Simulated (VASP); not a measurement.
```
CSi
1.0
    1.53853    -2.66481     0.00000
    1.53853     2.66481     0.00000
    0.00000     0.00000     5.05198
Si C
2 2
Direct
  0.66667   0.33333   0.49964
  0.33333   0.66667   0.99964
  0.66667   0.33333   0.87536
  0.33333   0.66667   0.37536
```

All values below come from PBEsol GGA, VASP's PBE PAW potentials (set 64) (plane waves; VASP). Numerical set-up: 600 eV cut-off, 12×12×6 Γ-centred mesh, Gaussian smearing of 0.050 eV, potentials Si C.

Each row applies one change to this cell, which was relaxed at other settings and keeps the small stress of the first row; at a fixed cut-off the stress holds a Pulay part, so it need not integrate to ΔE exactly. Stress is in GPa, positive when the cell is compressed; gaps are those on the k-mesh, and 0.00 means metallic.

| change | ΔE (meV/atom) | σxx | σyy | σzz | largest shear component, with its sign (GPa) | gap (eV) |
|---|---|---|---|---|---|---|
| none | 0.0 | -0.05 | -0.05 | -0.26 | 0.00 | 2.11 |
| shear strain γ_xy = +0.5 % with the ions relaxed | 0.2 | -0.05 | -0.04 | -0.28 | -1.00 | 2.09 |
| shear strain γ_xy = -0.5 % with the ions relaxed | 0.2 | -0.05 | -0.04 | -0.28 | 1.00 | 2.09 |
| shear strain γ_xy = +1.0 % with the ions relaxed | 0.6 | -0.08 | -0.01 | -0.27 | -1.97 | 2.07 |
| shear strain γ_xy = -1.0 % with the ions relaxed | 0.6 | -0.08 | -0.01 | -0.27 | 1.97 | 2.07 |
| shear strain γ_xy = +1.5 % with the ions relaxed | 1.4 | -0.05 | 0.01 | -0.30 | -2.95 | 2.05 |
| shear strain γ_xy = -1.5 % with the ions relaxed | 1.4 | -0.05 | 0.01 | -0.30 | 2.95 | 2.05 |
| shear strain γ_xy = +2.0 % with the ions relaxed | 2.5 | -0.08 | 0.07 | -0.29 | -3.94 | 2.02 |
| shear strain γ_xy = -2.0 % with the ions relaxed | 2.5 | -0.08 | 0.07 | -0.29 | 3.94 | 2.02 |
| shear strain γ_xy = +2.5 % with the ions relaxed | 4.0 | -0.08 | 0.13 | -0.32 | -4.91 | 2.00 |
| shear strain γ_xy = -2.5 % with the ions relaxed | 4.0 | -0.08 | 0.13 | -0.32 | 4.91 | 2.00 |
| shear strain γ_xy = -3.0 % with the ions relaxed | (withheld) | (withheld) | (withheld) | (withheld) | (withheld) | (withheld) |

### Question
Complete the blanks.

### Answer

- shear strain γ_xy = -3.0 % with the ions relaxed, ΔE (meV/atom): 5.7
- shear strain γ_xy = -3.0 % with the ions relaxed, σxx: -0.11
- shear strain γ_xy = -3.0 % with the ions relaxed, σyy: 0.21
- shear strain γ_xy = -3.0 % with the ions relaxed, σzz: -0.33
- shear strain γ_xy = -3.0 % with the ions relaxed, largest shear component, with its sign (GPa): 5.89
- shear strain γ_xy = -3.0 % with the ions relaxed, gap (eV): 1.98

Failed runs are left out, and for metals the shear rows, which the mesh's noise covers.

The compound is SiC in the wurtzite structure, the rare 2H polytype.
